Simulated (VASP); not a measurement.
# LuC2 (P6/mmm) in VASP: a series of runs, part 2 of 2

VASP 6.6.1. The steps go on from the part before.

### 4 Single point, LDA

This run uses another cell than the first one, of 9.09 Å³/atom.

Input file INCAR:

```
SYSTEM = LuC2
PREC = Accurate
ENCUT = 520
EDIFF = 1E-6
ISMEAR = -1
SIGMA = 0.05
LREAL = .False.
LASPH = .True.
NELM = 100
ALGO = Normal
ISIF = 2
LWAVE = .False.
LCHARG = .False.
GGA = CA
NBANDS = 24
```

Input file KPOINTS:

```
Automatic mesh
0
Gamma
  8 8 5
  0 0 0
```

Input file POSCAR:

```
LuC2
1.0
    2.8582178806      0.0000000000      0.0000000000
   -1.4291089403      2.4752892942      0.0000000000
    0.0000000000      0.0000000000      3.8557073784
Lu C
1 2
Direct
    0.0000000000      0.0000000000      0.0000000000
    0.3333333333      0.6666666667      0.5000000000
    0.6666666667      0.3333333333      0.5000000000
```

Potentials or basis: VASP PAW PBE potentials, release 64 (Lu, C).

On the command line:

```sh
cat potpaw_PBE.64/Lu/POTCAR potpaw_PBE.64/C/POTCAR > POTCAR
mpirun -np 1 vasp_std > vasp.out
```

OUTCAR:

```text
SYSTEM = LuC2
   PREC = Accurate
   ENCUT = 520
   EDIFF = 1E-6
   ISMEAR = -1
   LREAL = .False.
   LASPH = .True.
   NELM = 100
   ISIF = 2
   GGA = CA

 ion  position               nearest neighbor table
   1  0.000  0.000  0.000-   2 2.54   3 2.54   2 2.54   3 2.54   3 2.54   3 2.54   2 2.54   2 2.54
                             3 2.54   3 2.54   2 2.54   2 2.54
   2  0.333  0.667  0.500-   3 1.65   3 1.65   3 1.65   1 2.54   1 2.54   1 2.54   1 2.54   1 2.54
                             1 2.54
   3  0.667  0.333  0.500-   2 1.65   2 1.65   2 1.65   1 2.54   1 2.54   1 2.54   1 2.54   1 2.54
                             1 2.54

  LATTYP: Found a hexagonal cell.
[... 846 lines left out ...]
  --------------------------------------------------------------------------------------
  -------------------------------------------------------------------------------------
  Total       -0.4502384     -0.4502384     -0.3501589      0.0000000     -0.0000000      0.0000000
  in kB      -26.4440362    -26.4440362    -20.5660277      0.0000000     -0.0000000      0.0000000
  external PRESSURE =     -24.4847000 kB  Pullay stress =       0.0000000 kB

 VOLUME and BASIS-vectors are now :
 -----------------------------------------------------------------------------
  energy-cutoff  :      520.00
  volume of cell :       27.28
      direct lattice vectors                 reciprocal lattice vectors
     2.858217881  0.000000000  0.000000000     0.349868359  0.201996591  0.000000000
    -1.429108940  2.475289294  0.000000000     0.000000000  0.403993183  0.000000000
     0.000000000  0.000000000  3.855707378     0.000000000  0.000000000  0.259355781

 POSITION                                       TOTAL-FORCE (eV/Angst)
 -----------------------------------------------------------------------------------
      0.00000      0.00000      0.00000         0.000000     -0.000000      0.000000
     -0.00000      1.65019      1.92785        -0.000000     -0.000000      0.000000
      1.42911      0.82510      1.92785         0.000000      0.000000      0.000000
 -----------------------------------------------------------------------------------
    total drift:                               -0.000000      0.000000     -0.000000

  FREE ENERGIE OF THE ION-ELECTRON SYSTEM (eV)
  ---------------------------------------------------
  free  energy   TOTEN  =       -23.8249173527 eV

  energy  without entropy=      -23.8162386361  energy(sigma->0) =      -23.82057799
```

OSZICAR:

```text
N       E                     dE             d eps       ncg     rms          rms(c)
DAV:   1     0.151021972715E+03    0.15102E+03   -0.12786E+04  1896   0.447E+03
DAV:   2    -0.111173960021E+02   -0.16214E+03   -0.15196E+03  1736   0.523E+02
DAV:   3    -0.240702865839E+02   -0.12953E+02   -0.12679E+02  1672   0.940E+01
DAV:   4    -0.244981424326E+02   -0.42786E+00   -0.42614E+00  1784   0.167E+01
DAV:   5    -0.245172192899E+02   -0.19077E-01   -0.19073E-01  2032   0.318E+00    0.882E+00
DAV:   6    -0.239492585255E+02    0.56796E+00   -0.17431E+00  2072   0.451E+01    0.521E+00
DAV:   7    -0.238434387880E+02    0.10582E+00   -0.40000E-01  2168   0.149E+01    0.244E+00
DAV:   8    -0.238246327770E+02    0.18806E-01   -0.76525E-02  2320   0.300E+00    0.424E-01
DAV:   9    -0.238249859939E+02   -0.35322E-03   -0.67984E-03  2480   0.157E+00    0.181E-01
DAV:  10    -0.238249176013E+02    0.68393E-04   -0.11734E-03  2208   0.686E-01    0.358E-02
DAV:  11    -0.238249177491E+02   -0.14779E-06   -0.81307E-05  1912   0.954E-02    0.191E-02
DAV:  12    -0.238249173527E+02    0.39636E-06   -0.88496E-06  1808   0.474E-02
   1 F= -.23824917E+02 E0= -.23820578E+02  d E =-.867872E-02
```

Wall time 8.7 s (1 thread of Intel Xeon 6975P-C (Granite Rapids), shared host); peak memory 0.15 GiB.

What came out:

| Item | Value |
| --- | --- |
| Free energy | -23.8249 eV |
| Pressure | -2.4 GPa |
| Band gap on the k mesh | zero (an odd number of electrons rules out a gap without spin polarisation) |

Levels at points of the mesh, in eV from the Fermi level:
```
           k point  band 13  band 14  band 15  band 16  band 17  band 18  band 19  band 20
(0.00, 0.00, 0.00)    -5.36    -5.28    -5.20    -4.22     0.98     2.43     2.43     2.92
(0.50, 0.00, 0.00)    -5.30    -5.29    -5.15    -3.87    -1.59     1.34     3.54     6.40
```

Caveat: the PAW data sets were made with another functional, which shifts forces and pressure a little; spin-orbit coupling is left out, which moves the levels of the heavy elements.

### 5 Single point, LDA

Input file INCAR:

```
SYSTEM = LuC2
PREC     = Accurate       ! precision mode
ENCUT    = 520            ! plane-wave cutoff, eV
EDIFF    = 1E-7           ! SCF threshold, eV
ISMEAR   = -1             ! smearing method
SIGMA    = 0.05           ! smearing width, eV
LREAL    = .False.        ! projectors in reciprocal space
LASPH    = .True.         ! aspherical terms in the spheres
NELM     = 80             ! most SCF steps
ALGO     = Normal         ! electronic algorithm
ISIF     = 2              ! what is computed and relaxed
LWAVE    = .False.        ! write WAVECAR
LCHARG   = .True.         ! write CHGCAR
GGA      = CA             ! functional
LELF     = .True.         ! ELF
LVHAR    = .True.       
NBANDS   = 24             ! bands
```

Input file KPOINTS:

```
regular mesh
0
Gamma
  7 7 6
  0 0 0
```

Input file POSCAR:

```
LuC2
1.0
    2.8441646959      0.0000000000      0.0000000000
   -1.4220823480      2.4631188792      0.0000000000
    0.0000000000      0.0000000000      3.8112985187
Lu C
1 2
Direct
    0.0000000000      0.0000000000      0.0000000000
    0.3333333333      0.6666666667      0.5000000000
    0.6666666667      0.3333333333      0.5000000000
```

Potentials or basis: VASP PAW PBE potentials, release 64 (Lu, C).

On the command line:

```sh
cat potpaw_PBE.64/Lu/POTCAR potpaw_PBE.64/C/POTCAR > POTCAR
mpirun -np 1 vasp_std > vasp.out
```

OUTCAR:

```text
SYSTEM = LuC2
   PREC = Accurate
   ENCUT = 520
   EDIFF = 1E-7
   ISMEAR = -1
   LREAL = .False.
   LASPH = .True.
   NELM = 80
   ISIF = 2
   GGA = CA

 ion  position               nearest neighbor table
   1  0.000  0.000  0.000-   2 2.52   3 2.52   2 2.52   3 2.52   3 2.52   3 2.52   2 2.52   2 2.52
                             3 2.52   3 2.52   2 2.52   2 2.52
   2  0.333  0.667  0.500-   3 1.64   3 1.64   3 1.64   1 2.52   1 2.52   1 2.52   1 2.52   1 2.52
                             1 2.52
   3  0.667  0.333  0.500-   2 1.64   2 1.64   2 1.64   1 2.52   1 2.52   1 2.52   1 2.52   1 2.52
                             1 2.52

  LATTYP: Found a hexagonal cell.
 ALAT       =     2.8441646959
 C/A-ratio  =     1.3400414273

  Lattice vectors:

 A1 = (   2.8441646959,   0.0000000000,   0.0000000000)
 A2 = (  -1.4220823480,   2.4631188792,   0.0000000000)
 A3 = (   0.0000000000,   0.0000000000,   3.8112985187)

Analysis of symmetry for initial positions (statically):
=====================================================================
 Subroutine PRICEL returns:
 Original cell was already a primitive cell.

 Routine SETGRP: Setting up the symmetry group for a
 hexagonal supercell.

 Subroutine GETGRP returns: Found 24 space group operations
 (whereof 24 operations were pure point group operations)
 out of a pool of 24 trial point group operations.

The static configuration has the point symmetry D_6h.

Analysis of symmetry for dynamics (positions and initial velocities):
=====================================================================
 Subroutine PRICEL returns:
 Original cell was already a primitive cell.

 Routine SETGRP: Setting up the symmetry group for a
 hexagonal supercell.

 Subroutine GETGRP returns: Found 24 space group operations
 (whereof 24 operations were pure point group operations)
 out of a pool of 24 trial point group operations.

The dynamic configuration has the point symmetry D_6h.

[... 111 lines left out ...]
   NELECT =      33.0000    total number of electrons
   NUPDOWN=      -1.0000    fix difference up-down
   EMIN   =  10.00;   EMAX   =-10.00  energy-range for DOS
   EFERMI =   0.00;   METHOD = LEGACY
   ISMEAR =    -1;   SIGMA  =   0.05  broadening in eV -4-tet -1-fermi 0-gaus
   EFERMI_NEDOS =   21; number of points for ismear=-14 and -15
   IALGO  =     38    algorithm
   IMIX   =      4    mixing-type and parameters
     AMIX     =   0.40;   BMIX     =  1.00
     AMIX_MAG =   1.60;   BMIX_MAG =  1.00
  volume/ion in A,a.u.               =       8.90        60.06
  Fermi-wavevector in a.u.,A,eV,Ry     =   1.756879  3.320019 41.996054  3.086623
  Thomas-Fermi vector in A             =   2.826342
   LORBIT       =      0    0 simple, 1 ext, 2 COOP (PROOUT), +10 PAW based schemes
   GGA     = CA    functional components
   LHFCALC =     F    Hartree Fock is set to
   AEXX    =    0.0000 exact exchange contribution
   IVDW    =     0    specifies the selected vdW correction
   LEPSILON=     F    determine dielectric tensor
   LRPA    =     F    only Hartree local field effects (RPA)
 non-spin polarized calculation
  energy-cutoff  :      520.00
  volume of cell :       26.70
 maximum number of plane-waves:       730
 NGX is ok and might be reduce to    24
   NGX = 11   NGY = 11   NGZ = 15

 number of electron      33.0000005 magnetization

 Free energy of the ion-electron system (eV)
  ---------------------------------------------------
  ext. energy  EPLUGINS =         0.00000000
  ---------------------------------------------------
  free energy    TOTEN  =       -23.84697558 eV

  energy without entropy =      -23.84014476  energy(sigma->0) =      -23.84356017

 E-fermi :   8.7308     XC(G=0): -14.3310

 val. band max:        8.6562070616   @ k =   0.1429   0.0000   0.3333
 cond. band min:       8.8201415899   @ k =   0.1429   0.1429   0.0000
 fundamental gap:      0.1639345283
 Fermi energy:         8.7307726807

 k-point     1 :       0.0000    0.0000    0.0000
  band No.  band energies     occupation
      1     -47.5481      2.00000
      2     -18.9399      2.00000
      3     -17.4353      2.00000
      4     -17.4353      2.00000
      5     -11.3061      2.00000
      6       1.3317      2.00000
[... 637 lines left out ...]
     23      15.4738      0.00000
     24      18.4819      0.00000

 [... further k-points ...]
[... 5 lines left out ...]
  --------------------------------------------------------------------------------------
  -------------------------------------------------------------------------------------
  Total        0.3611595      0.3611595      0.3672985     -0.0000000      0.0000000     -0.0000000
  in kB       21.6718788     21.6718788     22.0402566     -0.0000000      0.0000000     -0.0000000
  external PRESSURE =      21.7946714 kB  Pullay stress =       0.0000000 kB

 VOLUME and BASIS-vectors are now :
 -----------------------------------------------------------------------------
  energy-cutoff  :      520.00
  volume of cell :       26.70
      direct lattice vectors                 reciprocal lattice vectors
     2.844164696  0.000000000  0.000000000     0.351597079  0.202994668  0.000000000
    -1.422082348  2.463118879  0.000000000     0.000000000  0.405989337  0.000000000
     0.000000000  0.000000000  3.811298519     0.000000000  0.000000000  0.262377768

 POSITION                                       TOTAL-FORCE (eV/Angst)
 -----------------------------------------------------------------------------------
      0.00000      0.00000      0.00000         0.000000      0.000000      0.000000
     -0.00000      1.64208      1.90565         0.000000     -0.000000      0.000000
      1.42208      0.82104      1.90565        -0.000000      0.000000      0.000000
 -----------------------------------------------------------------------------------
    total drift:                               -0.000000      0.000000     -0.000000

  FREE ENERGIE OF THE ION-ELECTRON SYSTEM (eV)
  ---------------------------------------------------
  free  energy   TOTEN  =       -23.8469755846 eV

  energy  without entropy=      -23.8401447635  energy(sigma->0) =      -23.84356017
```

OSZICAR:

```text
N       E                     dE             d eps       ncg     rms          rms(c)
DAV:   1     0.143800596703E+03    0.14380E+03   -0.12888E+04  2056   0.445E+03
DAV:   2    -0.118150075623E+02   -0.15562E+03   -0.14603E+03  1864   0.499E+02
DAV:   3    -0.241334994174E+02   -0.12318E+02   -0.12110E+02  1776   0.924E+01
DAV:   4    -0.245563353480E+02   -0.42284E+00   -0.42130E+00  1968   0.165E+01
DAV:   5    -0.245760582326E+02   -0.19723E-01   -0.19718E-01  2056   0.327E+00    0.920E+00
DAV:   6    -0.239733133126E+02    0.60274E+00   -0.18478E+00  2240   0.474E+01    0.548E+00
DAV:   7    -0.238655120409E+02    0.10780E+00   -0.41966E-01  2280   0.157E+01    0.256E+00
DAV:   8    -0.238466817213E+02    0.18830E-01   -0.84955E-02  2384   0.300E+00    0.395E-01
DAV:   9    -0.238470517389E+02   -0.37002E-03   -0.64412E-03  2592   0.180E+00    0.174E-01
DAV:  10    -0.238469762025E+02    0.75536E-04   -0.12876E-03  2320   0.738E-01    0.385E-02
DAV:  11    -0.238469756365E+02    0.56598E-06   -0.95420E-05  2360   0.120E-01    0.159E-02
DAV:  12    -0.238469755751E+02    0.61422E-07   -0.85848E-06  2368   0.424E-02    0.316E-03
DAV:  13    -0.238469755846E+02   -0.95024E-08   -0.78713E-07  2312   0.136E-02
   1 F= -.23846976E+02 E0= -.23843560E+02  d E =-.683082E-02
```

stdout:

```text
POSCAR found type information on POSCAR LuC
 POSCAR found :  2 types and       3 ions
 scaLAPACK will be used
 -----------------------------------------------------------------------------
|                                                                             |
|                                                                             |
|     You enforced a specific xc type in the INCAR file but a different       |
|     I HOPE YOU KNOW WHAT YOU ARE DOING!                                     |
|                                                                             |
 -----------------------------------------------------------------------------

 LDA part: xc-table for (Slater(with rela. corr.)+CA(PZ))
 , standard interpolation
 POSCAR, INCAR and KPOINTS ok, starting setup
 FFT: planning ... GRIDC
 FFT: planning ... GRID_SOFT
 FFT: planning ... GRID
 WAVECAR not read
 entering main loop
```

It took 9.8 s on 1 thread of Intel Xeon 6975P-C (Granite Rapids), shared host; peak memory 0.16 GiB.

Results:

```yaml
Free_energy: -23.8470 eV
Pressure: 2.2 GPa
Band_gap_on_the_k_mesh: zero (an odd number of electrons rules out a gap without spin polarisation)
```

Caveat: the k points lie up to 0.36 Å⁻¹ apart, too coarse for converged energies and pressures of a metal; the PAW data sets were made with another functional, which shifts forces and pressure a little; spin-orbit coupling is left out, which moves the levels of the heavy elements.

### 6 Overview

| cell | k mesh | gap on the mesh (eV) | pressure (GPa) |
| --- | --- | --- | --- |
| a = 2.839, b = 2.839, c = 3.830 Å, angles 90.0, 90.0, 120.0°, 3 atoms | 8 × 8 × 5 | none | 2.2 |
| a = 2.858, b = 2.858, c = 3.856 Å, angles 90.0, 90.0, 120.0°, 3 atoms | 8 × 8 × 5 | none | -2.4 |
| a = 2.844, b = 2.844, c = 3.811 Å, angles 90.0, 90.0, 120.0°, 3 atoms | 7 × 7 × 6 | none | 2.2 |

Alike in all rows: task single point; level LDA; potentials or basis VASP PAW PBE potentials, release 64 (Lu, C); no spin polarisation; cutoff (eV) 520; smearing fermi-dirac 0.05 eV.

Caveats: some runs use coarse meshes; the PAW data sets were made with another functional, which shifts forces and pressure a little; spin-orbit coupling is left out, which moves the levels of the heavy elements.

Total energies depend on the potentials used, so only differences within one code and one set of settings carry meaning.
